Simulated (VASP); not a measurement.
# How strain moves the gap of PbSe (Clausthalite), part 3 of 5

How do the gap and the pressure of PbSe (Clausthalite) answer to a change of volume or shape? All runs use r2SCAN. Left out of this account: 1 further run (fields: a reference on another mesh). The start is a cell from a database of measured crystal structures.

VASP 6.6.1; r2SCAN; plane waves and PAW (Pb_d, Se).

Still holding for the runs below: Spin-orbit coupling is off here; with elements this heavy it splits and shifts levels by tenths of an eV or more.

So far, least gap on mesh and path (eV): step 2 (bands, cell as listed) 0.579; step 3 (cell volume +4.0 %) 0.707.

### Step 4. Bands, volume times 1.08

The cell is expanded evenly, with fractional positions held.

INCAR

```
SYSTEM = PbSe
PREC = Accurate
ENCUT = 400
EDIFF = 1E-06
NELM = 100
ISMEAR = -1
SIGMA = 0.05
LREAL = .FALSE.
ALGO = Normal
METAGGA = R2SCAN
LASPH = .TRUE.
NBANDS = 22
LORBIT = 11
LWAVE = .FALSE.
LCHARG = .FALSE.
KPAR = 2
```

POSCAR

```
PbSe
1.0
    0.0000000000      3.1401827287      3.1401827287
    3.1401827287      0.0000000000      3.1401827287
    3.1401827287      3.1401827287      0.0000000000
Pb Se
1 1
Direct
    0.0000000000      0.0000000000      0.0000000000
    0.5000000000      0.5000000000      0.5000000000
```

KPOINTS

```
Automatic mesh
0
Gamma
7 7 7
0 0 0
```

KPOINTS_OPT

```
Line mode
16
Line-mode
Reciprocal
  0.00000000   0.00000000   0.00000000 GAMMA
  0.50000000   0.00000000   0.50000000 X

  0.50000000   0.00000000   0.50000000 X
  0.50000000   0.25000000   0.75000000 W

  0.50000000   0.25000000   0.75000000 W
  0.37500000   0.37500000   0.75000000 K

  0.37500000   0.37500000   0.75000000 K
  0.00000000   0.00000000   0.00000000 GAMMA

  0.00000000   0.00000000   0.00000000 GAMMA
  0.50000000   0.50000000   0.50000000 L

  0.50000000   0.50000000   0.50000000 L
  0.62500000   0.25000000   0.62500000 U

  0.62500000   0.25000000   0.62500000 U
  0.50000000   0.25000000   0.75000000 W

  0.50000000   0.25000000   0.75000000 W
  0.50000000   0.50000000   0.50000000 L

  0.50000000   0.50000000   0.50000000 L
  0.37500000   0.37500000   0.75000000 K

  0.62500000   0.25000000   0.62500000 U
  0.50000000   0.00000000   0.50000000 X
```

The projector-augmented-wave data sets are Pb_d and Se (PBE family, release 64).

Command:

```sh
> mpirun -np 2 vasp_std
```

The log of the run:

```text
[... set-up lines as in an earlier step ...]
 entering main loop
       N       E                     dE             d eps       ncg     rms          rms(c)
DAV:   1     0.944549242669E+02    0.94455E+02   -0.79933E+03   888   0.766E+02
DAV:   2    -0.638658764375E+02   -0.15832E+03   -0.14896E+03   940   0.247E+02
DAV:   3    -0.763857681822E+02   -0.12520E+02   -0.12417E+02  1068   0.760E+01
DAV:   4    -0.767036997568E+02   -0.31793E+00   -0.31774E+00  1042   0.128E+01
DAV:   5    -0.767160179736E+02   -0.12318E-01   -0.12317E-01  1274   0.251E+00    0.286E+00
DAV:   6    -0.719088428591E+02    0.48072E+01   -0.16798E+00  1030   0.179E+01    0.203E+00
DAV:   7    -0.718995317624E+02    0.93111E-02   -0.24294E-01  1030   0.321E+00    0.110E+00
DAV:   8    -0.719120673686E+02   -0.12536E-01   -0.14003E-02  1062   0.111E+00    0.561E-01
DAV:   9    -0.719171690480E+02   -0.51017E-02   -0.96809E-03   970   0.869E-01    0.205E-01
DAV:  10    -0.719169764974E+02    0.19255E-03   -0.31545E-04  1212   0.186E-01    0.116E-01
DAV:  11    -0.719170689144E+02   -0.92417E-04   -0.10339E-03  1214   0.323E-01    0.660E-02
DAV:  12    -0.719169940821E+02    0.74832E-04   -0.19527E-04  1202   0.150E-01    0.122E-02
DAV:  13    -0.719169942244E+02   -0.14227E-06   -0.13918E-05  1240   0.320E-02    0.424E-03
DAV:  14    -0.719169941265E+02    0.97876E-07   -0.18797E-07   602   0.271E-03
   1 F= -.71916994E+02 E0= -.71916994E+02  d E =-.443378E-06
 Start KPOINTS_OPT (optional k-point list driver)
k-point batch [1-20\160]
       N       E                     dE             ncg
DAV:   1     0.526059002742E+03   -0.69064E+04      880
DAV:   2    -0.273950851227E+04   -0.32656E+04      960
DAV:   3    -0.297568250771E+04   -0.23617E+03     1034
DAV:   4    -0.298132348607E+04   -0.56410E+01     1082
DAV:   5    -0.298154286979E+04   -0.21938E+00     1170
DAV:   6    -0.298155344379E+04   -0.10574E-01     1238
DAV:   7    -0.298155353135E+04   -0.87559E-04     1174
DAV:   8    -0.298155353265E+04   -0.13027E-05      962
DAV:   9    -0.298155353286E+04   -0.20800E-06      770
[...]
k-point batch [141-160\160]
       N       E                     dE             ncg
DAV:   1     0.257516184668E+03   -0.11345E+05      900
DAV:   2    -0.280772451779E+04   -0.30652E+04      944
DAV:   3    -0.304945238537E+04   -0.24173E+03     1074
DAV:   4    -0.305586731567E+04   -0.64149E+01     1034
DAV:   5    -0.305611896545E+04   -0.25165E+00     1226
DAV:   6    -0.305612794332E+04   -0.89779E-02     1178
DAV:   7    -0.305612801852E+04   -0.75199E-04     1242
DAV:   8    -0.305612801962E+04   -0.11006E-05      914
DAV:   9    -0.305612801979E+04   -0.16771E-06      764
```

The job ended after 3.2 min (2 MPI ranks of Intel Xeon Platinum 8259CL at 2.50GHz (Skylake/Cascade Lake), shared host; peak memory 0.32 GiB; 6.4 min of CPU time).

From OUTCAR (step 4):

```text
  LATTYP: Found a face centered cubic cell.
 ALAT       =     6.2803654574

The static configuration has the point symmetry O_h .

 Found     20 irreducible k-points:

   ENCUT  =  400.0 eV  29.40 Ry    5.42 a.u.   7.24  7.24  7.24*2*pi/ulx,y,z

   NELECT =      20.0000    total number of electrons

 E-fermi :   4.3742

 k-point     1 :       0.0000    0.0000    0.0000
  band No.  band energies     occupation
    ...
      6      -9.5139      2.00000
      7      -2.4973      2.00000
      8       2.3183      2.00000
      9       2.3183      2.00000
     10       2.3183      2.00000
     11       8.8471      0.00000
     12       8.8472      0.00000
     13       8.8472      0.00000
     14      11.1074      0.00000
     15      11.1074      0.00000
    ...

 k-point     2 :       0.1429    0.0000    0.0000
  band No.  band energies     occupation
    ...
      6      -9.3761      2.00000
      7      -2.9231      2.00000
      8       2.3680      2.00000
      9       2.3680      2.00000
     10       2.6147      2.00000
     11       7.6630      0.00000
     12       8.0992      0.00000
     13       8.0992      0.00000
     14      10.8690      0.00000
     15      11.5266      0.00000
    ...

  Total       -0.9010968     -0.9010968     -0.9010968      0.0000000      0.0000000     -0.0000000
  in kB      -23.3124142    -23.3124142    -23.3124142      0.0000000      0.0000000     -0.0000000
  external PRESSURE =     -23.3124142 kB  Pullay stress =       0.0000000 kB

  energy-cutoff  :      400.00
  volume of cell :       61.93
      direct lattice vectors                 reciprocal lattice vectors
     0.000000000  3.140182729  3.140182729    -0.159226403  0.159226403  0.159226403
     3.140182729  0.000000000  3.140182729     0.159226403 -0.159226403  0.159226403
     3.140182729  3.140182729  0.000000000     0.159226403  0.159226403 -0.159226403

 POSITION                                       TOTAL-FORCE (eV/Angst)
 -----------------------------------------------------------------------------------
      0.00000      0.00000      0.00000        -0.000000      0.000000      0.000000
      3.14018      3.14018      3.14018         0.000000     -0.000000     -0.000000
 -----------------------------------------------------------------------------------
    total drift:                               -0.000000      0.000000      0.000000

  FREE ENERGIE OF THE ION-ELECTRON SYSTEM (eV)
  ---------------------------------------------------
  free  energy   TOTEN  =       -71.9169941265 eV

  energy  without entropy=      -71.9169936831  energy(sigma->0) =      -71.91699390

 total charge
# of ion       s       p       d       tot
------------------------------------------
    1        1.476   0.475   9.829  11.780
    2        1.459   2.371   0.013   3.842
--------------------------------------------------
tot          2.935   2.846   9.841  15.623

[... 4 parts as in an earlier step ...]

[... 6 further parts left out ...]
```

This step gave:

```
free energy (TOTEN)               : -71.9170 eV
Fermi energy                      : 4.374 eV
pressure                          : -2.331 GPa
least gap on mesh and path        : 0.8166 eV
least direct gap on mesh and path : 0.8166 eV
```

The electronic bands at the labelled points (eV, zero at the valence-band top; v1 is the highest filled band, c1 the lowest empty one):

```
          point     v4     v3     v2     v1    c1    c2    c3    c4
              Γ  -6.43  -1.61  -1.61  -1.61  4.92  4.92  4.92  7.18
0.53 of the way  -7.40  -2.33  -2.33  -1.66  2.93  5.05  5.05  5.13
              X  -7.37  -4.45  -2.84  -2.84  4.39  5.75  5.75  6.19
0.47 of the way  -7.63  -4.28  -3.11  -2.05  4.23  4.65  5.94  6.29
              W  -7.91  -3.75  -3.75  -0.67  2.28  5.29  5.29  8.11
0.47 of the way  -7.91  -3.98  -3.24  -1.13  2.78  4.85  5.55  7.06
              K  -7.92  -4.07  -2.37  -2.09  3.70  4.25  5.66  6.36
0.47 of the way  -7.82  -2.63  -1.16  -0.34  1.61  2.49  4.59  7.71
              Γ  -6.43  -1.61  -1.61  -1.61  4.92  4.92  4.92  7.18
0.47 of the way  -7.41  -1.48  -1.48  -0.95  2.69  3.41  3.41  7.05
              L  -8.59  -1.25  -1.25   0.00  0.82  2.13  2.13  9.03
0.47 of the way  -8.39  -2.65  -1.69  -1.06  2.06  2.86  3.96  8.11
              U  -7.92  -4.07  -2.37  -2.09  3.70  4.25  5.66  6.36
0.53 of the way  -7.91  -3.98  -3.24  -1.13  2.78  4.85  5.55  7.06
              W  -7.91  -3.75  -3.75  -0.67  2.28  5.29  5.29  8.11
0.47 of the way  -8.26  -2.95  -2.65  -0.70  1.89  3.90  4.47  8.10
              L  -8.59  -1.25  -1.25   0.00  0.82  2.13  2.13  9.03
0.53 of the way  -8.33  -2.91  -1.79  -1.23  2.30  3.04  4.29  7.88
              K  -7.92  -4.07  -2.37  -2.09  3.70  4.25  5.66  6.36
      jump to U  -7.92  -4.07  -2.37  -2.09  3.70  4.25  5.66  6.36
0.53 of the way  -7.53  -4.37  -2.74  -2.66  4.44  5.32  5.60  6.06
              X  -7.37  -4.45  -2.84  -2.84  4.39  5.75  5.75  6.19
```

Of the projections kept (Pb, Se), the largest for each band there; the rest of the weight can lie on other orbitals:

```
point       v4       v3       v2       v1       c1       c2       c3       c4
    Γ  Pb 0.72  Se 0.87  Se 0.87  Se 0.87  Pb 0.84  Pb 0.84  Pb 0.84  Se 0.53
    X  Pb 0.94  Se 0.67  Se 0.76  Se 0.76  Pb 0.55  Pb 0.62  Pb 0.62  Se 0.63
    W  Pb 0.96  Se 0.70  Se 0.70  Se 0.84  Pb 0.88  Se 0.64  Se 0.64  Pb 0.77
    K  Pb 0.95  Se 0.69  Se 0.79  Se 0.65  Pb 0.50  Pb 0.66  Se 0.63  Pb 0.74
    Γ  Pb 0.72  Se 0.87  Se 0.87  Se 0.87  Pb 0.84  Pb 0.84  Pb 0.84  Se 0.53
    L  Pb 0.91  Se 0.95  Se 0.95  Se 0.65  Pb 0.72  Pb 0.93  Pb 0.93  Se 0.73
```

The electronic bands as a text plot (rows in eV, shown from -8.0 to 6.8 only):

```
    6.5 | +             +                     +++            +
    5.9 |  ++   +++++   +                      ++             +++
    5.3 |    +++  +  +++ ++                   +  +++        ++ +
    4.7 |++++ +++++++  ++  +++++++++         +  +   +         +++
    4.0 |                +      +   +       + ++     +     + ++
    3.4 | +   +     +   +++    +     ++      +++     ++   + ++
    2.8 |  + +         +  +++ ++     + +   +++  +     ++ ++++
    2.2 |   +        ++    + ++       + +++++    ++++  +++ +
    1.6 |                   ++         +   +         ++   +
    1.0 |                               +++            +++
    0.3 |
   -0.3 |                    *         *****           ***
   -0.9 | ***        ***   *****     **     *    ******   *
   -1.5 |**  *      *   ***** ****************  *      ******
   -2.1 |  ****    *     **   **           * ***     **   * ***
   -2.8 |     ******    *    *              *   *    *     *  ***
   -3.4 |      *    ****   **                *   * **       *
   -4.0 |       *   *******                   *****          **
   -4.6 |        ***                                           **
   -5.2 |
   -5.8 |
   -6.5 |**                     ****
   -7.1 |  **    *             *    **
   -7.7 |    **** *******    **       *        *****         ****
         Γ       X    W  K        Γ      L     U  W     L   K|U X
```

The gap is 0.82 eV, direct at L. That is +0.24 eV from the cell as listed. The pressure is -2.33 GPa.

### Step 5. Bands, sheared, principal strains -1.6, -0.4, +2.0 %

The cell is sheared at fixed volume, which lowers its symmetry.

INCAR is that of step 4.

POSCAR

```
PbSe
1.0
    0.0133600000      3.0477060000      2.9932270000
    3.0574300000     -0.0446390000      3.0512260000
    3.0498920000      3.0981660000     -0.0371010000
Pb Se
1 1
Direct
    0.0000000000      0.0000000000      0.0000000000
    0.5000000000      0.5000000000      0.5000000000
```

KPOINTS is that of step 4.

KPOINTS_OPT

```
Line mode
16
Line-mode
Reciprocal
  0.00000000   0.50000000   0.00000000 X
  0.00000000   0.00000000   0.00000000 GAMMA

  0.00000000   0.00000000   0.00000000 GAMMA
  0.00000000   0.00000000   0.50000000 Y

  0.00000000   0.50000000   0.50000000 L
  0.00000000   0.00000000   0.00000000 GAMMA

  0.00000000   0.00000000   0.00000000 GAMMA
  0.50000000   0.00000000   0.00000000 Z

  0.50000000   0.50000000   0.00000000 N
  0.00000000   0.00000000   0.00000000 GAMMA

  0.00000000   0.00000000   0.00000000 GAMMA
  0.50000000   0.00000000   0.50000000 M

  0.50000000   0.50000000   0.50000000 R
  0.00000000   0.00000000   0.00000000 GAMMA
```

Command:

```sh
> mpirun -np 2 vasp_std
```

The log of the run:

```text
[... set-up lines as in an earlier step ...]
 entering main loop
       N       E                     dE             d eps       ncg     rms          rms(c)
DAV:   1     0.943031151805E+02    0.94303E+02   -0.79649E+03  7620   0.782E+02
DAV:   2    -0.641648778022E+02   -0.15847E+03   -0.14933E+03  8076   0.253E+02
DAV:   3    -0.763499831393E+02   -0.12185E+02   -0.12086E+02  9436   0.759E+01
DAV:   4    -0.766477379530E+02   -0.29775E+00   -0.29758E+00  9086   0.123E+01
DAV:   5    -0.766588413728E+02   -0.11103E-01   -0.11103E-01 10784   0.239E+00    0.302E+00
DAV:   6    -0.719243678626E+02    0.47345E+01   -0.15602E+00  9262   0.181E+01    0.213E+00
DAV:   7    -0.719095524760E+02    0.14815E-01   -0.21733E-01  8750   0.314E+00    0.117E+00
DAV:   8    -0.719195370961E+02   -0.99846E-02   -0.13209E-02  9424   0.109E+00    0.589E-01
DAV:   9    -0.719235538552E+02   -0.40168E-02   -0.70032E-03  8366   0.766E-01    0.191E-01
DAV:  10    -0.719234094086E+02    0.14445E-03   -0.20287E-04 10526   0.148E-01    0.121E-01
DAV:  11    -0.719234239764E+02   -0.14568E-04   -0.75122E-04 10456   0.298E-01    0.430E-02
DAV:  12    -0.719233872665E+02    0.36710E-04   -0.96674E-05 10420   0.113E-01    0.115E-02
DAV:  13    -0.719233876029E+02   -0.33633E-06   -0.85814E-06 10616   0.285E-02
   1 F= -.71923388E+02 E0= -.71923386E+02  d E =-.344791E-05
 Start KPOINTS_OPT (optional k-point list driver)
k-point batch [1-112\112]
       N       E                     dE             ncg
DAV:   1     0.761687004341E+04   -0.24298E+05     4988
DAV:   2    -0.106799971746E+05   -0.18297E+05     5396
DAV:   3    -0.120482431741E+05   -0.13682E+04     5912
DAV:   4    -0.120809955114E+05   -0.32752E+02     5852
DAV:   5    -0.120822700674E+05   -0.12746E+01     6948
DAV:   6    -0.120823232909E+05   -0.53224E-01     6636
DAV:   7    -0.120823239623E+05   -0.67145E-03     7068
DAV:   8    -0.120823239703E+05   -0.79496E-05     4532
DAV:   9    -0.120823239713E+05   -0.96712E-06     4264
```

Run time: 4.6 min. Hardware: 2 MPI ranks; peak memory 0.64 GiB.

Parts of OUTCAR (step 5):

```text
   k-points           NKPTS =    172   k-points in BZ     NKDIM =    172   number of bands    NBANDS=     22

   ENCUT  =  400.0 eV  29.40 Ry    5.42 a.u.   6.97  7.04  7.09*2*pi/ulx,y,z

   NELECT =      20.0000    total number of electrons

 E-fermi :   5.2271

 k-point     1 :       0.0000    0.0000    0.0000
  band No.  band energies     occupation
    ...
      6      -9.2328      2.00000
      7      -1.4391      2.00000
      8       2.7572      2.00000
      9       2.8481      2.00000
     10       3.0595      2.00000
     11       9.7009      0.00000
     12      10.0590      0.00000
     13      10.1268      0.00000
     14      11.6537      0.00000
     15      11.9007      0.00000
    ...

  Total        0.7264745      0.0282712      0.8348807     -0.0091746      0.1976805     -0.0436092
  in kB       20.2983169      0.7899204     23.3272797     -0.2563470      5.5233605     -1.2184771
  external PRESSURE =      14.8051723 kB  Pullay stress =       0.0000000 kB

 POSITION                                       TOTAL-FORCE (eV/Angst)
 -----------------------------------------------------------------------------------
      0.00000      0.00000      0.00000         0.000000     -0.000000     -0.000000
      3.06034      3.05062      3.00368         0.000000      0.000000      0.000000
 -----------------------------------------------------------------------------------
    total drift:                               -0.000000      0.000000      0.000000

  FREE ENERGIE OF THE ION-ELECTRON SYSTEM (eV)
  ---------------------------------------------------
  free  energy   TOTEN  =       -71.9233876029 eV

  energy  without entropy=      -71.9233841549  energy(sigma->0) =      -71.92338588

[... 1 part as in an earlier step ...]

[... 14 further parts left out ...]
```

The path and its labels are those of the sheared lattice, so a letter need not mean the same point as in the unstrained cell.

This step gave:

| Property | Result |
| --- | --- |
| SCF cycles | 13 |
| irreducible k-points | 172 |
| symmetry operations | 2 |
| free energy (TOTEN) | -71.9234 eV |
| Fermi energy | 5.227 eV |
| pressure | 1.481 GPa |
| least gap on mesh and path | 0.3783 eV |
| least direct gap on mesh and path | 0.5409 eV |
| valence top at k | 0, 0.5, 0 |
| conduction bottom at k | 0.5, 0, 0 |

The electronic bands at the labelled points (eV, zero at the valence-band top; v1 is the highest filled band, c1 the lowest empty one):

```
          point     v4     v3     v2     v1    c1    c2    c3    c4
              X  -9.22  -1.68  -1.61   0.00  0.58  1.87  1.99  8.96
0.53 of the way  -7.75  -1.99  -1.85  -1.26  2.58  3.21  3.39  6.82
              Γ  -6.45  -2.25  -2.16  -1.95  4.69  5.05  5.12  6.65
0.47 of the way  -7.74  -2.02  -1.84  -1.25  2.57  3.20  3.36  6.81
              Y  -9.20  -1.69  -1.63  -0.03  0.55  1.86  1.94  8.96
      jump to L  -7.67  -5.25  -3.67  -3.31  3.93  5.66  6.10  6.45
0.47 of the way  -7.72  -3.08  -2.74  -2.04  2.86  4.70  4.82  5.23
              Γ  -6.45  -2.25  -2.16  -1.95  4.69  5.05  5.12  6.65
0.53 of the way  -7.93  -2.03  -1.94  -1.07  2.05  2.82  2.96  6.94
              Z  -9.09  -1.79  -1.71  -0.17  0.38  1.66  1.79  9.04
      jump to N  -7.67  -5.26  -3.58  -3.41  3.91  5.62  6.06  6.51
0.47 of the way  -7.74  -2.99  -2.83  -2.01  2.86  4.68  4.82  5.19
              Γ  -6.45  -2.25  -2.16  -1.95  4.69  5.05  5.12  6.65
0.53 of the way  -7.60  -2.96  -2.89  -2.20  2.80  4.73  5.17  5.21
              M  -7.58  -5.22  -3.50  -3.42  3.98  5.88  5.95  6.32
      jump to R  -9.12  -1.78  -1.68  -0.13  0.42  1.70  1.86  9.02
0.47 of the way  -7.95  -2.02  -1.90  -1.07  2.07  2.85  3.00  6.95
              Γ  -6.45  -2.25  -2.16  -1.95  4.69  5.05  5.12  6.65
```

Of the projections kept (Pb, Se), the largest for each band there; the rest of the weight can lie on other orbitals:

```
point       v4       v3       v2       v1       c1       c2       c3       c4
    X  Pb 0.88  Se 0.95  Se 0.95  Se 0.61  Pb 0.69  Pb 0.91  Pb 0.91  Se 0.71
    Γ  Pb 0.69  Se 0.85  Se 0.86  Se 0.88  Pb 0.86  Pb 0.84  Pb 0.83  Se 0.53
    Y  Pb 0.88  Se 0.94  Se 0.95  Se 0.61  Pb 0.70  Pb 0.91  Pb 0.91  Se 0.71
    L  Pb 0.93  Se 0.66  Se 0.74  Se 0.76  Pb 0.55  Pb 0.62  Pb 0.60  Se 0.65
    Γ  Pb 0.69  Se 0.85  Se 0.86  Se 0.88  Pb 0.86  Pb 0.84  Pb 0.83  Se 0.53
    Z  Pb 0.89  Se 0.94  Se 0.94  Se 0.61  Pb 0.71  Pb 0.91  Pb 0.91  Se 0.73
```

The electronic bands as a text plot (rows in eV, shown from -8.0 to 6.4 only):

```
    6.1 |               ++    +         ++    +   +    +++
    5.5 |               ++++ +          ++++++     ++++++
    4.9 |      +++        ++++++++        ++++++++++++          +
    4.3 |     ++ ++      +++ +++ ++       ++  ++ +    +++      +
    3.7 |    ++   ++    +  +      ++    ++ +             +    +
    3.1 |   ++     ++              ++       +     +  +       ++
    2.5 | +++       ++      +++      +        +            +++
    1.9 |++           ++            + ++     +     ++     +++
    1.3 | ++         ++              +                     +
    0.7 |+             +              ++                  +
    0.1 |*             *
   -0.5 | **         **              ***                  **
   -1.1 |   *       *        **    **        **    **       **
   -1.7 |***************    *  *********       ****       *******
   -2.3 |    *******        *********       ******** *       ****
   -2.9 |                *****            ****      ***
   -3.5 |               ****            ***           ****
   -4.1 |                                 *
   -4.7 |                *               *             **
   -5.3 |               *               *                *
   -5.9 |
   -6.5 |      ***             ***             ****            **
   -7.1 |     *   *          **   **          *    **         *
   -7.7 |    *     *    *****       *   ******       *****   *
         X      Γ     Y|L       Γ      Z|N      Γ       M|R     Γ
```

The gap is 0.38 eV, indirect. That is -0.20 eV from the cell as listed. The pressure is 1.48 GPa, and the symmetry operations fall from 48 to 2.

(Part 3 of 5 ends here.)

[Lines on the potential files, build, host, timing and source positions are cut from VASP's logs without a mark.]

[Logs are printed without paths, hosts, clocks, repeated set-up lines and the standing remarks that a program may print on its own settings, such as how far it seeks lower states.]

[Hosts, paths, dates, database ids (printed as entryN), source tags and the programs' standing remarks are cut or masked in the printed files.]

[A measured line is paired with the nearest computed mode of its activity, which favours agreement.]

[In band tables of VASP the shares of atoms and orbitals are scaled to a sum of 1 inside the atoms' spheres.]
